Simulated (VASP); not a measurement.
Level of theory: PBE GGA, VASP's PBE PAW potentials (set 64) (plane waves; VASP 6.6.1).

VASP input:

**KPOINTS**
```
Automatic mesh
0
Gamma
9 9 9
0 0 0
```

**INCAR**
```
# general
SYSTEM  = MgSe
PREC    = Normal
ENCUT   = 400   # plane-wave cut-off (eV)
LREAL   = .False.
LASPH   = .True.   # aspherical one-centre terms

# electronic loop
EDIFF   = 1E-5   # SCF stop (eV)
NELM    = 100   # most electronic steps
NELMIN  = 4
ALGO    = Fast   # Davidson, then RMM-DIIS
LMAXMIX = 4   # l cut-off of mixed one-centre charges

# smearing
ISMEAR  = 0   # Gaussian
SIGMA   = 0.05   # width (eV)

# functional
GGA     = PE

# ions
IBRION  = 2
NSW     = 20   # most ionic steps
ISIF    = 2
EDIFFG  = -0.03   # ionic stop

# output
LWAVE   = .False.
LCHARG  = .False.
```

File POSCAR:
```
MgSe
1
    0.0000000000     2.7520317876     2.7520317876
    2.7520317876     0.0000000000     2.7520317876
    2.7520317876     2.7520317876    -0.0000000000
Mg Se
1 1
Direct
  0.0000000000   0.0000000000   0.0000000000
  0.5000000000   0.5000000000   0.5000000000
```

POTCAR, in this order: Mg Se (PBE.64 set). Program: vasp_std.

Output of the run:

OSZICAR:
```
       N       E                     dE             d eps       ncg     rms          rms(c)
DAV:   1     0.198505360305E+02    0.19851E+02   -0.30620E+03   584   0.639E+02
DAV:   2    -0.710700453971E+01   -0.26958E+02   -0.26288E+02   792   0.934E+01
DAV:   3    -0.779907474596E+01   -0.69207E+00   -0.69207E+00   624   0.210E+01
DAV:   4    -0.780145255285E+01   -0.23778E-02   -0.23778E-02   904   0.142E+00
DAV:   5    -0.780145439629E+01   -0.18434E-05   -0.18434E-05   648   0.301E-02    0.295E+00
RMM:   6    -0.753376849987E+01    0.26769E+00   -0.28039E-01   560   0.292E+00    0.187E+00
RMM:   7    -0.749188334254E+01    0.41885E-01   -0.20097E-01   560   0.259E+00    0.896E-01
RMM:   8    -0.749122064419E+01    0.66270E-03   -0.13002E-02   560   0.891E-01    0.217E-01
RMM:   9    -0.749058637083E+01    0.63427E-03   -0.19318E-03   560   0.319E-01    0.837E-02
RMM:  10    -0.749061666586E+01   -0.30295E-04   -0.28411E-04   560   0.134E-01    0.571E-02
RMM:  11    -0.749061369813E+01    0.29677E-05   -0.18892E-05   454   0.434E-02
   1 F= -.74906137E+01 E0= -.74906137E+01  d E =-.749061E+01
```

### OUTCAR
```
------------------------ aborting loop because EDIFF is reached ----------------------------------------
  FORCE on cell =-STRESS in cart. coord.  units (eV):
  Direction    XX          YY          ZZ          XY          YZ          ZX
  --------------------------------------------------------------------------------------
  Total       -0.0154490     -0.0154490     -0.0154490      0.0000000      0.0000000      0.0000000
  in kB       -0.5937746     -0.5937746     -0.5937746      0.0000000      0.0000000      0.0000000
  external PRESSURE =      -0.5937746 kB  Pullay stress =       0.0000000 kB
  volume of cell :       41.69
      direct lattice vectors                 reciprocal lattice vectors
     0.000000000  2.752031788  2.752031788    -0.181683948  0.181683948  0.181683948
     2.752031788  0.000000000  2.752031788     0.181683948 -0.181683948  0.181683948
     2.752031788  2.752031788  0.000000000     0.181683948  0.181683948 -0.181683948
 POSITION                                       TOTAL-FORCE (eV/Angst)
 -----------------------------------------------------------------------------------
      0.00000      0.00000      0.00000        -0.000000     -0.000000     -0.000000
      2.75203      2.75203      2.75203         0.000000      0.000000      0.000000
 -----------------------------------------------------------------------------------
    total drift:                                0.000000      0.000000      0.000000
  FREE ENERGIE OF THE ION-ELECTRON SYSTEM (eV)
  ---------------------------------------------------
  free  energy   TOTEN  =        -7.4906136981 eV

  energy  without entropy=       -7.4906136981  energy(sigma->0) =       -7.49061370

 reached required accuracy - stopping structural energy minimisation
```
(Selected blocks of OUTCAR.)

### OUTCAR
```
 val. band max:        2.9875450812   @ k =   0.0000   0.0000   0.0000

 cond. band min:       4.8660983264   @ k =   0.4444   0.4444   0.0000


 Fermi energy:         3.2511752072

 k-point     1 :       0.0000    0.0000    0.0000
  band No.  band energies     occupation
      1      -9.7985      2.00000
      2       2.9875      2.00000
      3       2.9875      2.00000
      4       2.9875      2.00000
      5       5.3918      0.00000
      6      10.4076      0.00000
      7      10.4076      0.00000
      8      10.4076      0.00000

 k-point     2 :       0.1111    0.0000    0.0000
  band No.  band energies     occupation
      1      -9.6983      2.00000
      2       1.9805      2.00000
      3       2.9113      2.00000
      4       2.9113      2.00000
      5       6.2307      0.00000
      6      10.1044      0.00000
      7      10.5969      0.00000
      8      10.5970      0.00000

 k-point     3 :       0.2222    0.0000    0.0000
  band No.  band energies     occupation
      1      -9.4232      2.00000
      2       0.4164      2.00000
      3       2.7346      2.00000
      4       2.7346      2.00000
      5       6.9715      0.00000
      6      10.2126      0.00000
      7      10.2126      0.00000
      8      10.3604      0.00000

 k-point     4 :       0.3333    0.0000    0.0000
  band No.  band energies     occupation
      1      -9.0616      2.00000
      2      -0.9168      2.00000
      3       2.5568      2.00000
      4       2.5568      2.00000
      5       6.9416      0.00000
      6       9.4936      0.00000
      7       9.4936      0.00000
      8      11.3311      0.00000

 k-point     5 :       0.4444    0.0000    0.0000
  band No.  band energies     occupation
      1      -8.7858      2.00000
      2      -1.7021      2.00000
      3       2.4514      2.00000
      4       2.4514      2.00000
      5       6.7988      0.00000
      6       9.0984      0.00000
      7       9.0984      0.00000
...
```

The compound is MgSe in the rock salt structure. It was relaxed first.
